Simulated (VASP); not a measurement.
Level of theory: PBE GGA, VASP's PBE PAW potentials (set 64) (plane waves; VASP 6.6.1).

VASP input:

INCAR:
```
SYSTEM  =  SnS
PREC  =  Accurate; ENCUT  =  300; LREAL  =  .FALSE.
LASPH  =  .TRUE.
EDIFF  =  1E-6; NELM  =  100; ALGO  =  Normal
LMAXMIX  =  4
ISMEAR  =  0; SIGMA  =  0.01
GGA  =  PE
ISIF  =  2
LWAVE  =  .FALSE.; LCHARG  =  .FALSE.
```

### KPOINTS
```
Automatic mesh
0
Gamma
2 4 3
0 0 0
```

**POSCAR**
```
SnS
11.392020
  1.0000000000   0.0000000000   0.0000000000
  0.0000000000   0.3473361177   0.0000000000
  0.0000000000   0.0000000000   0.3978934377
Sn S
4 4
Cartesian
  0.6216300000   0.0868340294   0.1470375410
  0.3783700000   0.2605020883   0.2508558967
  0.8783700000   0.2605020883   0.3459842598
  0.1216300000   0.0868340294   0.0519091779
  0.3475000000   0.0868340294   0.0042176704
  0.6525000000   0.2605020883   0.3936757672
  0.1525000000   0.2605020883   0.2031643893
  0.8475000000   0.0868340294   0.1947290484
```

POTCAR, in this order: Sn_d S (PBE.64 set). Program: vasp_std.

Problem. What will the output report for the number of irreducible k-points (NKPTS), largest plane-wave count, number of space-group operations, FFT grid (NGX, NGY, NGZ)?

Solution. 
The number of irreducible k-points (NKPTS) is 12 and the largest plane-wave count is 2439. The number of space-group operations comes out as 8 and the FFT grid (NGX, NGY, NGZ) is 64 × 24 × 28.

The structure comes from a computed database's SnS entry; how it stands against other phases isn't given here. The cell was not relaxed at this level. The k-mesh is coarse (spacing up to 0.46 per Å, 2π included), so energies from this run may not be converged in it; the counts above simply follow from the input.
